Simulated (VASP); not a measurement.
```xyz
2
Lattice="1.7841 -3.1453 0.0000 1.7841 3.1453 0.0000 0.0000 0.0000 5.4316" Properties=species:S:1:pos:R:3 pbc="T T T"
Tm     1.7841     1.0484     1.3579
Tm     1.8746    -1.0484     4.0737
```

The base run (VASP): PBE GGA, plane waves, VASP's PBE PAW potentials (set 64). Run with 400 eV cut-off, 11×11×6 Γ-centred mesh, first-order Methfessel-Paxton smearing of 0.10 eV, potentials Tm_3.

The 4f electrons are frozen in the core of the lanthanide potential, so the 4f levels and their magnetism are missing.

One setting is varied; ΔE counts from the most expensive setting. The base run took about 50 core-seconds. Costs are core time on shared hosts, one run each; read them as rough ratios.

The pressure holds a Pulay error that falls with the cut-off, as the column shows.

```tsv
setting	cost over the base run	electronic steps	ΔE (meV/atom)	pressure (GPa)
ENCUT = 150	(withheld)	11	(withheld)	(withheld)
ENCUT = 300	within a factor of 2	11	0.5	-0.31
ENCUT = 350	within a factor of 2	11	0.3	-0.29
base run	reference	11	0.1	-0.28
ENCUT = 450	within a factor of 2	11	0.0	-0.28
ENCUT = 600	within a factor of 2	11	0.0	-0.28
ENCUT = 700	about 2 times	11	0.0	-0.28
ENCUT = 750	about 2 times	11	0.0	-0.28
```

Q: Fill in the missing entries.

A: 
- ENCUT = 150, cost over the base run: about 1/4
- ENCUT = 150, ΔE (meV/atom): 25.1
- ENCUT = 150, pressure (GPa): -1.01

Left out are runs that failed, have no time on record or changed the cell.

The compound is Tm in the hcp structure. The cell was not relaxed at this level, it is distorted from the ideal structure.
